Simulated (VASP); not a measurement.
Calculation: PBE GGA, VASP's PBE PAW potentials (set 64) (plane waves; VASP 6.6.1).

The input files of a VASP run:

INCAR:
```
! general
SYSTEM  = Sb2Te3 bilayer
PREC    = Normal
ENCUT   = 400   ! plane-wave cut-off (eV)
LREAL   = F   ! projection in real space or not
LASPH   = T   ! aspherical one-centre terms

! electronic loop
EDIFF   = 1E-5
NELM    = 100   ! most electronic steps
NELMIN  = 4
ALGO    = Normal
LMAXMIX = 4

! smearing
ISMEAR  = 0   ! Gaussian
SIGMA   = 0.05   ! width (eV)

! functional
GGA     = PE   ! PBE

! ions
IBRION  = 2   ! conjugate gradients
NSW     = 50   ! most ionic steps
ISIF    = 4   ! ions and shape, fixed volume
EDIFFG  = -0.03   ! ionic stop

! output
LWAVE   = T
LCHARG  = F
```

KPOINTS:
```
kpoints
0
Gamma
  12 12 1
```

POSCAR:
```
Sb2Te3 bilayer
1
    4.3269178181     0.0000000000     0.0000000000
   -2.1634589091     3.7472205204     0.0000000000
    0.0000000000     0.0000000000    34.8293970702
Sb Te
4 6
Direct
  0.3333330000   0.6666670000   0.2886490000
  0.0000000000   0.0000000000   0.4081220000
  0.0000000000   0.0000000000   0.5918780000
  0.6666670000   0.3333330000   0.7113510000
  0.0000000000   0.0000000000   0.2389200000
  0.6666670000   0.3333330000   0.3483850000
  0.6666670000   0.3333330000   0.5421490000
  0.3333330000   0.6666670000   0.4578510000
  0.3333330000   0.6666670000   0.6516150000
  0.0000000000   0.0000000000   0.7610800000
```

POTCAR, in this order: Sb Te (PBE.64 set). Program: vasp_std.

Unless said otherwise, spin-orbit coupling is left out, though it shifts the bands of the heavy elements here.

Task: Predict the energy per atom (σ→0), band gap (on the k-mesh).

Result: 
```json
{
  "energy per atom (σ→0)": "-3.666 eV/atom",
  "band gap (on the k-mesh)": "0.51 eV"
}
```

**OSZICAR**
```
...
       N       E                     dE             d eps       ncg     rms          rms(c)
DAV:   1    -0.366631496618E+02   -0.42709E-03   -0.43046E-02  1292   0.823E-01    0.104E-01
DAV:   2    -0.366636822008E+02   -0.53254E-03   -0.93062E-03  1614   0.455E-01    0.941E-02
DAV:   3    -0.366631390458E+02    0.54316E-03   -0.53509E-03  1672   0.354E-01    0.537E-02
DAV:   4    -0.366631535277E+02   -0.14482E-04   -0.42165E-04  1456   0.852E-02    0.275E-02
DAV:   5    -0.366631408334E+02    0.12694E-04   -0.75492E-05  1216   0.428E-02    0.186E-02
DAV:   6    -0.366631444105E+02   -0.35770E-05   -0.35965E-05  1136   0.262E-02
  12 F= -.36663144E+02 E0= -.36663144E+02  d E =-.411874E-03
```

The cell is a sheet with vacuum, built from Sb2Te3 (tetradymite).
